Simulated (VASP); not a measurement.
OSZICAR of a VASP run on YN (atoms displaced from the Fm-3m structure):

File OSZICAR:
```
       N       E                     dE             d eps       ncg     rms          rms(c)
DAV:   1     0.441616793803E+02    0.44162E+02   -0.74404E+03  8820   0.109E+03
DAV:   2    -0.198340285973E+02   -0.63996E+02   -0.58724E+02 11776   0.220E+02
DAV:   3    -0.223940155582E+02   -0.25600E+01   -0.25433E+01 11420   0.399E+01
DAV:   4    -0.224697733801E+02   -0.75758E-01   -0.75722E-01 11352   0.650E+00
DAV:   5    -0.224716991395E+02   -0.19258E-02   -0.19257E-02 11564   0.828E-01    0.333E+01
DAV:   6    -0.193341171058E+02    0.31376E+01   -0.16119E+01 10100   0.286E+01    0.332E+01
DAV:   7    -0.191518442844E+02    0.18227E+00   -0.11596E+00 11252   0.824E+00    0.237E+01
DAV:   8    -0.191295050515E+02    0.22339E-01   -0.26816E-01 10436   0.460E+00    0.694E+00
DAV:   9    -0.191193183464E+02    0.10187E-01   -0.46052E-02 10992   0.169E+00    0.887E-01
DAV:  10    -0.191193498896E+02   -0.31543E-04   -0.79969E-04 10676   0.286E-01    0.646E-01
DAV:  11    -0.191194188580E+02   -0.68968E-04   -0.62075E-04 10100   0.263E-01    0.560E-02
DAV:  12    -0.191194204017E+02   -0.15438E-05   -0.30225E-05 10620   0.551E-02    0.849E-02
DAV:  13    -0.191194203941E+02    0.75700E-08   -0.32022E-06 12468   0.135E-02
   1 F= -.19119420E+02 E0= -.19119420E+02  d E =-.727110E-12
```

Q: Which electronic solver shows in the log?

A: It is blocked Davidson (ALGO = Normal, or the opening steps of other solvers). The INCAR had ALGO = Normal.

Q: Can the final energy be trusted as converged?

A: Self-consistency was reached. It stopped with EDIFF = 1E-6, NELM = 100 (PBEsol GGA, plane waves, VASP's PBE PAW potentials (set 64)).

The structure is a typed YN crystal (Fm-3m). The cell was not relaxed at this level, atoms are displaced from their ideal sites.
